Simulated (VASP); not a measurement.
Computed with PBE GGA, VASP's PBE PAW potentials (set 64) (plane waves; VASP 6.6.1).

Input for VASP

File KPOINTS:
```
Automatic mesh
0
Gamma
7 7 7
0 0 0
```

**POSCAR**
```
SnTe
1.0
  0.0000000000   3.2089670000   3.1455810000
  3.1981660000   0.0000000000   3.1455810000
  3.1981660000   3.2089670000   0.0000000000
Sn Te
1 1
Cartesian
  0.0000000000   0.0000000000   0.0000000000
  3.2862434916   3.2089670000   3.1455810000
```

**INCAR**
```
# general
SYSTEM =SnTe
PREC   =Accurate
ENCUT  =400   # plane-wave cut-off (eV)
LREAL  =F   # projection in real space or not
LASPH  =T   # aspherical one-centre terms
NBANDS =18

# electronic loop
EDIFF  =1E-6   # SCF stop (eV)
NELM   =100   # most electronic steps
ALGO   =Normal   # blocked Davidson
LMAXMIX=4   # l cut-off of mixed one-centre charges

# smearing
ISMEAR =0   # Gaussian
SIGMA  =0.05

# functional
GGA    =PE   # PBE

# ions
ISIF   =2

# output
LWAVE  =F
LCHARG =F
```

POTCAR, in this order: Sn_d Te (PBE.64 set). Program: vasp_std.

The run wrote:

File OSZICAR:
```
       N       E                     dE             d eps       ncg     rms          rms(c)
DAV:   1     0.118929566039E+03    0.11893E+03   -0.81848E+03  2324   0.106E+03
DAV:   2     0.350829974080E+01   -0.11542E+03   -0.11209E+03  2470   0.286E+02
DAV:   3    -0.728710871420E+01   -0.10795E+02   -0.10713E+02  2724   0.817E+01
DAV:   4    -0.760557039534E+01   -0.31846E+00   -0.31820E+00  2832   0.146E+01
DAV:   5    -0.761768210842E+01   -0.12112E-01   -0.12111E-01  3182   0.278E+00    0.440E+00
DAV:   6    -0.755849289800E+01    0.59189E-01   -0.13339E-01  3030   0.227E+00    0.276E+00
DAV:   7    -0.755978267586E+01   -0.12898E-02   -0.51850E-02  2668   0.102E+00    0.851E-01
DAV:   8    -0.756025888725E+01   -0.47621E-03   -0.68971E-03  2900   0.623E-01    0.175E-01
DAV:   9    -0.756035356274E+01   -0.94675E-04   -0.68150E-04  3180   0.231E-01    0.436E-02
DAV:  10    -0.756035443237E+01   -0.86964E-06   -0.12275E-04  2916   0.845E-02    0.174E-02
DAV:  11    -0.756036097752E+01   -0.65451E-05   -0.37181E-05  2704   0.425E-02    0.242E-02
DAV:  12    -0.756036045751E+01    0.52001E-06   -0.23516E-06  2588   0.923E-03
   1 F= -.75603605E+01 E0= -.75603605E+01  d E =-.655635E-15
```

**OUTCAR**
```
------------------------ aborting loop because EDIFF is reached ----------------------------------------
  FORCE on cell =-STRESS in cart. coord.  units (eV):
  Direction    XX          YY          ZZ          XY          YZ          ZX
  --------------------------------------------------------------------------------------
  Total        0.1515308     -0.0853776      0.9318290      0.0000000      0.0000000      0.0000000
  in kB        3.7602292     -2.1186423     23.1232918      0.0000000      0.0000000      0.0000000
  external PRESSURE =       8.2549596 kB  Pullay stress =       0.0000000 kB
  volume of cell :       64.56
      direct lattice vectors                 reciprocal lattice vectors
     0.000000000  3.208967000  3.145581000    -0.156339602  0.155813382  0.158953147
     3.198166000  0.000000000  3.145581000     0.156339602 -0.155813382  0.158953147
     3.198166000  3.208967000  0.000000000     0.156339602  0.155813382 -0.158953147
 POSITION                                       TOTAL-FORCE (eV/Angst)
 -----------------------------------------------------------------------------------
      0.00000      0.00000      0.00000        -0.003887      0.000000      0.000000
      3.28624      3.20897      3.14558         0.003887      0.000000      0.000000
 -----------------------------------------------------------------------------------
    total drift:                               -0.000089      0.000000      0.000000
  FREE ENERGIE OF THE ION-ELECTRON SYSTEM (eV)
  ---------------------------------------------------
  free  energy   TOTEN  =        -7.5603604575 eV

  energy  without entropy=       -7.5603604575  energy(sigma->0) =       -7.56036046
```
(Selected blocks of OUTCAR.)

### OUTCAR
```
 val. band max:        6.2854103506   @ k =   0.4286   0.0000  -0.0000

 cond. band min:       6.9453233682   @ k =   0.4286   0.0000  -0.0000


 Fermi energy:         6.5482531816

 k-point     1 :       0.0000    0.0000    0.0000
  band No.  band energies     occupation
      1     -15.3190      2.00000
      2     -15.3142      2.00000
      3     -15.3122      2.00000
      4     -15.3106      2.00000
      5     -15.3079      2.00000
      6      -6.0190      2.00000
      7       1.7759      2.00000
      8       4.3804      2.00000
      9       4.5354      2.00000
     10       4.5940      2.00000
     11       9.6260      0.00000
     12       9.7617      0.00000
     13      10.0757      0.00000
     14      11.3491      0.00000
     15      11.3873      0.00000
     16      11.5007      0.00000
     17      13.2859      0.00000
     18      13.4643      0.00000

 k-point     2 :       0.1429    0.0000   -0.0000
  band No.  band energies     occupation
      1     -15.3195      2.00000
      2     -15.3140      2.00000
      3     -15.3126      2.00000
      4     -15.3097      2.00000
      5     -15.3071      2.00000
      6      -5.8564      2.00000
      7       0.9837      2.00000
      8       4.4784      2.00000
      9       4.5794      2.00000
     10       5.0441      2.00000
     11       8.8835      0.00000
     12       8.9974      0.00000
     13       9.2969      0.00000
     14      11.3356      0.00000
     15      11.7597      0.00000
     16      11.8208      0.00000
     17      14.4204      0.00000
     18      14.6230      0.00000

 k-point     3 :       0.2857    0.0000   -0.0000
  band No.  band energies     occupation
      1     -15.3210      2.00000
      2     -15.3157      2.00000
      3     -15.3117      2.00000
      4     -15.3075      2.00000
      5     -15.3049      2.00000
      6      -5.4137      2.00000
      7      -0.3848      2.00000
      8       4.6167      2.00000
      9       4.6535      2.00000
...
```

Unless said otherwise, spin-orbit coupling is left out, though it shifts the bands of the heavy elements here.

The compound is SnTe in the rock salt structure, which distorts at low temperature. The cell was not relaxed at this level: it is strained to a face-centred orthorhombic one, and atoms are displaced from their ideal sites. The Γ-centred 7 × 7 × 7 mesh misses the L points, near which SnTe has its smallest gap, so the band edges printed above are those of the mesh and overstate the gap. The run is one of a series of settings (NBANDS = 18 against the base run), some of them coarse on purpose.
